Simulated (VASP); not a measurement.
# LaCr2Si2C with PBEsol + U: from relaxation to properties, part 7 of 12

What structure does LaCr2Si2C take at this level, and what are its properties? The start is a computed cell from the Materials Project.

VASP 6.6.1, plane waves and PAW; the level of theory is named at each step.

Still holding for the runs below: The magnetic order is the lowest of the few collinear ones that converged above; longer or canted patterns were not tried. The k-mesh is coarse for a metal. A U on the itinerant d states of such a compound is hard to justify; it moves the bands at the Fermi level and favours large moments.

So far, largest spin moment in the PAW sphere (μB): step 2 (magnetic order: ferromagnetic) 2.60; step 3 (magnetic order: antiferromagnetic within the cell) 2.78; step 4 (magnetic order: antiferromagnetic, q = (0, 0, 1/2)) 2.42; step 5 (magnetic order: antiferromagnetic, q = (1/2, 1/2, 1/2)) 2.70; step 8 (relaxing cell and atoms (PBEsol + U)) 2.72. The relaxed cell has a = 4.071, c = 5.566 Å (conventional setting).

## Step 9: Second relaxation

Level of this step: PBEsol, DFT+U (Cr d 4 eV), spin-polarised from a ferromagnetic start; plane waves and PAW (La, Cr_pv, Si, C) (VASP).

The basis stayed that of the start cell while the cell moved. A rerun from the cell reached resets it; the error of the finite cutoff stays.

Input file INCAR:

```
SYSTEM = LaCr2Si2C
PREC = Accurate
ENCUT = 520
EDIFF = 1E-06
NELM = 150
ISMEAR = 0
SIGMA = 0.05
LREAL = .FALSE.
ALGO = Normal
GGA = PS
NBANDS = 35
ISPIN = 2
MAGMOM = -0.01 2.6 2.6 -0.14 -0.14 -0.31
LDAU = .TRUE.
LDAUTYPE = 2
LDAUL = -1 2 -1 -1
LDAUU = 0 4 0 0
LDAUJ = 0 0 0 0
LDAUPRINT = 1
LASPH = .TRUE.
LMAXMIX = 6
AMIX = 0.2
BMIX = 1E-04
AMIX_MAG = 0.8
BMIX_MAG = 1E-04
LORBIT = 11
LWAVE = .FALSE.
LCHARG = .FALSE.
KPAR = 8
IBRION = 2
NSW = 60
ISIF = 3
EDIFFG = -0.01
```

Input file POSCAR:

```
LaCr2Si2C
1.0
    4.0711014606      0.0000000000      0.0000000000
    0.0000000000      4.0711014606      0.0000000000
    0.0000000000      0.0000000000      5.5659539941
La Cr Si C
1 2 2 1
Direct
    0.0000000000      0.0000000000      0.0000000000
    0.0000000000      0.5000000000      0.5000000000
    0.5000000000      0.0000000000      0.5000000000
    0.5000000000      0.5000000000      0.7861062430
    0.5000000000      0.5000000000      0.2138937570
    0.0000000000      0.0000000000      0.5000000000
```

Input file KPOINTS:

```
Automatic mesh
0
Gamma
6 6 4
0 0 0
```

Potentials, in the order of the species: La, Cr_pv, Si and C (PBE family, release 64).

Command:

```console
$ mpirun -np 8 vasp_std
```

The program printed:

```text
[... set-up lines as in an earlier step ...]
 entering main loop
       N       E                     dE             d eps       ncg     rms          rms(c)
DAV:   1     0.448881195013E+03    0.44888E+03   -0.21624E+04  5176   0.181E+03
DAV:   2     0.180798531506E+02   -0.43080E+03   -0.39650E+03  4467   0.398E+02
DAV:   3    -0.458009627947E+02   -0.63881E+02   -0.58776E+02  5403   0.142E+02
DAV:   4    -0.507054820449E+02   -0.49045E+01   -0.46402E+01  7456   0.398E+01
DAV:   5    -0.509527781888E+02   -0.24730E+00   -0.24238E+00  6656   0.728E+00    0.333E+01
DAV:   6    -0.461858670651E+02    0.47669E+01   -0.12755E+02  6800   0.630E+01    0.235E+01
DAV:   7    -0.410556489915E+02    0.51302E+01   -0.45313E+01  6680   0.427E+01    0.995E+00
DAV:   8    -0.416431737614E+02   -0.58752E+00   -0.43598E+00  6933   0.110E+01    0.704E+00
DAV:   9    -0.420449681031E+02   -0.40179E+00   -0.15324E+00  6498   0.690E+00    0.422E+00
DAV:  10    -0.421177418872E+02   -0.72774E-01   -0.61832E-01  7181   0.405E+00    0.278E+00
DAV:  11    -0.421126949877E+02    0.50469E-02   -0.16987E-01  6144   0.198E+00    0.154E+00
DAV:  12    -0.421335789269E+02   -0.20884E-01   -0.76776E-02  7031   0.187E+00    0.491E-01
DAV:  13    -0.421364175554E+02   -0.28386E-02   -0.10245E-02  7365   0.537E-01    0.408E-01
DAV:  14    -0.421369179198E+02   -0.50036E-03   -0.16299E-03  6709   0.192E-01    0.310E-01
DAV:  15    -0.421376181490E+02   -0.70023E-03   -0.32947E-03  6341   0.226E-01    0.161E-01
DAV:  16    -0.421381502105E+02   -0.53206E-03   -0.15247E-03  6765   0.166E-01    0.920E-02
DAV:  17    -0.421382999754E+02   -0.14976E-03   -0.36068E-04  6863   0.933E-02    0.499E-02
DAV:  18    -0.421383460907E+02   -0.46115E-04   -0.10224E-04  6898   0.525E-02    0.337E-02
DAV:  19    -0.421383799731E+02   -0.33882E-04   -0.97323E-05  6535   0.502E-02    0.172E-02
DAV:  20    -0.421383856020E+02   -0.56288E-05   -0.24035E-05  7608   0.213E-02    0.119E-02
DAV:  21    -0.421383877031E+02   -0.21011E-05   -0.48283E-06  5691   0.996E-03    0.597E-03
DAV:  22    -0.421383884221E+02   -0.71907E-06   -0.25135E-06  5007   0.913E-03
   1 F= -.42138388E+02 E0= -.42137244E+02  d E =-.421384E+02  mag=     4.6562
 curvature:   0.00 expect dE= 0.000E+00 dE for cont linesearch  0.000E+00
 trial: gam= 0.00000 g(F)=  0.649E-05 g(S)=  0.360E-05 ort = 0.000E+00 (trialstep = 0.100E+01)
 search vector abs. value=  0.101E-04
 reached required accuracy - stopping structural energy minimisation
```

Wall time 51 s (8 MPI ranks of AMD EPYC 7R43, shared host); peak memory 2.8 GiB.

OUTCAR, selected parts (step 9):

```text
   ENCUT  =  520.0 eV  38.22 Ry    6.18 a.u.   7.57  7.57 10.35*2*pi/ulx,y,z

   NELECT =      47.0000    total number of electrons

atom =   2  type =  2  l = 2

 onsite density matrix

spin component  1

  0.4330 -0.0000 -0.0000  0.0000  0.0000
 -0.0000  0.7946 -0.0000  0.0000  0.0000
 -0.0000 -0.0000  0.7440  0.0000 -0.0990
  0.0000  0.0000  0.0000  0.7810 -0.0000
  0.0000  0.0000 -0.0990 -0.0000  0.7009

spin component  2

  0.1499  0.0000  0.0000 -0.0000 -0.0000
  0.0000  0.0801 -0.0000  0.0000 -0.0000
  0.0000 -0.0000  0.1251 -0.0000  0.1155
 -0.0000  0.0000 -0.0000  0.1567 -0.0000
 -0.0000 -0.0000  0.1155 -0.0000  0.2458

 occupancies and eigenvectors

  o =  0.0552  v =  0.0000  0.0000  0.0000  0.0000  0.0000  0.0000 -0.0000 -0.8553  0.0000  0.5181      0.0000  0.0000  0.0000  0.0000  0.0000  0.0000  0.0000  0.0000  0.0000  0.0000
  o =  0.0801  v =  0.0000  0.0000  0.0000  0.0000  0.0000  0.0000  1.0000  0.0000  0.0000  0.0000      0.0000  0.0000  0.0000  0.0000  0.0000  0.0000  0.0000  0.0000  0.0000  0.0000
  o =  0.1499  v =  0.0000  0.0000  0.0000  0.0000  0.0000  1.0000  0.0000  0.0000  0.0000  0.0000      0.0000  0.0000  0.0000  0.0000  0.0000  0.0000  0.0000  0.0000  0.0000  0.0000
  o =  0.1567  v =  0.0000  0.0000  0.0000  0.0000  0.0000  0.0000 -0.0000  0.0000  1.0000 -0.0000      0.0000  0.0000  0.0000  0.0000  0.0000  0.0000  0.0000  0.0000  0.0000  0.0000
  o =  0.3158  v =  0.0000  0.0000  0.0000  0.0000  0.0000  0.0000 -0.0000  0.5181 -0.0000  0.8553      0.0000  0.0000  0.0000  0.0000  0.0000  0.0000  0.0000  0.0000  0.0000  0.0000
  o =  0.4330  v =  1.0000  0.0000  0.0000  0.0000  0.0000  0.0000  0.0000  0.0000  0.0000  0.0000      0.0000  0.0000  0.0000  0.0000  0.0000  0.0000  0.0000  0.0000  0.0000  0.0000
  o =  0.6211  v =  0.0000 -0.0000  0.6274 -0.0000  0.7787  0.0000  0.0000  0.0000  0.0000  0.0000      0.0000  0.0000  0.0000  0.0000  0.0000  0.0000  0.0000  0.0000  0.0000  0.0000
  o =  0.7810  v =  0.0000  0.0000  0.0000 -1.0000 -0.0000  0.0000  0.0000  0.0000  0.0000  0.0000      0.0000  0.0000  0.0000  0.0000  0.0000  0.0000  0.0000  0.0000  0.0000  0.0000
  o =  0.7946  v =  0.0000  1.0000  0.0000  0.0000 -0.0000  0.0000  0.0000  0.0000  0.0000  0.0000      0.0000  0.0000  0.0000  0.0000  0.0000  0.0000  0.0000  0.0000  0.0000  0.0000
  o =  0.8237  v =  0.0000 -0.0000  0.7787  0.0000 -0.6274  0.0000  0.0000  0.0000  0.0000  0.0000      0.0000  0.0000  0.0000  0.0000  0.0000  0.0000  0.0000  0.0000  0.0000  0.0000

atom =   3  type =  2  l = 2

 onsite density matrix

spin component  1

  0.4330 -0.0000 -0.0000  0.0000 -0.0000
 -0.0000  0.7810  0.0000 -0.0000  0.0000
 -0.0000  0.0000  0.7440 -0.0000  0.0990
  0.0000 -0.0000 -0.0000  0.7946 -0.0000
 -0.0000  0.0000  0.0990 -0.0000  0.7009

spin component  2

  0.1499 -0.0000  0.0000 -0.0000 -0.0000
 -0.0000  0.1567 -0.0000  0.0000 -0.0000
  0.0000 -0.0000  0.1251  0.0000 -0.1155
 -0.0000  0.0000  0.0000  0.0801 -0.0000
 -0.0000 -0.0000 -0.1155 -0.0000  0.2458

 occupancies and eigenvectors

  o =  0.0552  v =  0.0000  0.0000  0.0000  0.0000  0.0000  0.0000  0.0000  0.8553  0.0000  0.5181      0.0000  0.0000  0.0000  0.0000  0.0000  0.0000  0.0000  0.0000  0.0000  0.0000
  o =  0.0801  v =  0.0000  0.0000  0.0000  0.0000  0.0000  0.0000  0.0000  0.0000 -1.0000  0.0000      0.0000  0.0000  0.0000  0.0000  0.0000  0.0000  0.0000  0.0000  0.0000  0.0000
  o =  0.1499  v =  0.0000  0.0000  0.0000  0.0000  0.0000  1.0000  0.0000  0.0000  0.0000  0.0000      0.0000  0.0000  0.0000  0.0000  0.0000  0.0000  0.0000  0.0000  0.0000  0.0000
  o =  0.1567  v =  0.0000  0.0000  0.0000  0.0000  0.0000  0.0000 -1.0000  0.0000 -0.0000 -0.0000      0.0000  0.0000  0.0000  0.0000  0.0000  0.0000  0.0000  0.0000  0.0000  0.0000
  o =  0.3158  v =  0.0000  0.0000  0.0000  0.0000  0.0000  0.0000 -0.0000 -0.5181 -0.0000  0.8553      0.0000  0.0000  0.0000  0.0000  0.0000  0.0000  0.0000  0.0000  0.0000  0.0000
  o =  0.4330  v =  1.0000  0.0000  0.0000  0.0000  0.0000  0.0000  0.0000  0.0000  0.0000  0.0000      0.0000  0.0000  0.0000  0.0000  0.0000  0.0000  0.0000  0.0000  0.0000  0.0000
  o =  0.6211  v =  0.0000  0.0000  0.6274 -0.0000 -0.7787  0.0000  0.0000  0.0000  0.0000  0.0000      0.0000  0.0000  0.0000  0.0000  0.0000  0.0000  0.0000  0.0000  0.0000  0.0000
  o =  0.7810  v =  0.0000 -1.0000 -0.0000  0.0000 -0.0000  0.0000  0.0000  0.0000  0.0000  0.0000      0.0000  0.0000  0.0000  0.0000  0.0000  0.0000  0.0000  0.0000  0.0000  0.0000
  o =  0.7946  v =  0.0000  0.0000  0.0000  1.0000  0.0000  0.0000  0.0000  0.0000  0.0000  0.0000      0.0000  0.0000  0.0000  0.0000  0.0000  0.0000  0.0000  0.0000  0.0000  0.0000
  o =  0.8237  v =  0.0000  0.0000 -0.7787  0.0000 -0.6274  0.0000  0.0000  0.0000  0.0000  0.0000      0.0000  0.0000  0.0000  0.0000  0.0000  0.0000  0.0000  0.0000  0.0000  0.0000

 E-fermi :   9.4317

 spin component 1
 k-point     1 :       0.0000    0.0000    0.0000
  band No.  band energies     occupation
    ...
     21       6.8804      1.00000
     22       7.1516      1.00000
     23       7.1516      1.00000
     24       7.7910      1.00000
     25       8.9970      1.00000
     26       9.6756      0.00000
     27       9.7240      0.00000
     28       9.7240      0.00000
     29       9.8144      0.00000
     30      11.5897      0.00000
    ...

 k-point     2 :       0.1667    0.0000    0.0000
  band No.  band energies     occupation
    ...
     22       7.0311      1.00000
     23       7.1749      1.00000
     24       7.3559      1.00000
     25       9.2313      1.00000
     26       9.3917      0.87049
     27       9.5054      0.01851
     28      10.0503      0.00000
     29      10.1241      0.00000
     30      10.5533      0.00000
     31      11.6373      0.00000
    ...

  Total        0.0057616      0.0057616     -0.0195170      0.0000000      0.0000000      0.0000000
  in kB        0.1000675      0.1000675     -0.3389694      0.0000000      0.0000000      0.0000000
  external PRESSURE =      -0.0462781 kB  Pullay stress =       0.0000000 kB

 POSITION                                       TOTAL-FORCE (eV/Angst)
 -----------------------------------------------------------------------------------
      0.00000      0.00000      0.00000         0.000000      0.000000      0.000000
      0.00000      2.03555      2.78298         0.000000      0.000000      0.000000
      2.03555      0.00000      2.78298         0.000000      0.000000      0.000000
      2.03555      2.03555      4.37543        -0.000000      0.000000      0.008200
      2.03555      2.03555      1.19052         0.000000     -0.000000     -0.008200
      0.00000      0.00000      2.78298         0.000000      0.000000      0.000000
 -----------------------------------------------------------------------------------
    total drift:                                0.000000     -0.000000      0.000000

  FREE ENERGIE OF THE ION-ELECTRON SYSTEM (eV)
  ---------------------------------------------------
  free  energy   TOTEN  =       -42.1383884221 eV

  energy  without entropy=      -42.1360997690  energy(sigma->0) =      -42.13724410

 magnetization (x)
# of ion       s       p       d       f       tot
--------------------------------------------------
    1       -0.004  -0.006   0.007  -0.025  -0.029
    2        0.011   0.019   2.688   0.000   2.718
    3        0.011   0.019   2.688   0.000   2.718
    4       -0.032  -0.115   0.000   0.000  -0.147
    5       -0.032  -0.115   0.000   0.000  -0.147
    6       -0.037  -0.301   0.000   0.000  -0.338
--------------------------------------------------
tot         -0.083  -0.499   5.383  -0.025   4.776

[... 5 parts as in an earlier step ...]

[... 17 further parts left out ...]
```

CONTCAR:

```
LaCr2Si2C
   1.00000000000000
     4.0711014606000004    0.0000000000000000    0.0000000000000000
     0.0000000000000000    4.0711014606000004    0.0000000000000000
     0.0000000000000000    0.0000000000000000    5.5659539941000000
  La              Cr              Si              C
     1     2     2     1
Direct
     0.0000000000000000    0.0000000000000000    0.0000000000000000
     0.0000000000000000    0.5000000000000000    0.5000000000000000
     0.5000000000000000    0.0000000000000000    0.5000000000000000
     0.5000000000000000    0.5000000000000000    0.7861062429999990
     0.5000000000000000    0.5000000000000000    0.2138937570000010
     0.0000000000000000    0.0000000000000000    0.5000000000000000
```

Little changed from the start: no atom moved by 0.005 Å and no cell edge by 0.1 %.

This step gave:

```
pressure                        : -0.004628 GPa
SCF cycles over all ionic steps : 22
```

It ends with a largest force of 0.008 eV/Å and a pressure of 0.00 GPa. The volume moved by under 0.01 %: the run met its threshold at the first step.

(Part 7 of 12 ends here.)

[Lines on the potential files, build, host, timing and source positions are cut from VASP's logs without a mark.]

[Logs are printed without paths, hosts, clocks, repeated set-up lines and the standing remarks that a program may print on its own settings, such as how far it seeks lower states.]

[Hosts, paths, dates, database ids (printed as entryN), source tags and the programs' standing remarks are cut or masked in the printed files.]

[A measured line is paired with the nearest computed mode of its activity, which favours agreement.]

[In band tables of VASP the shares of atoms and orbitals are scaled to a sum of 1 inside the atoms' spheres.]
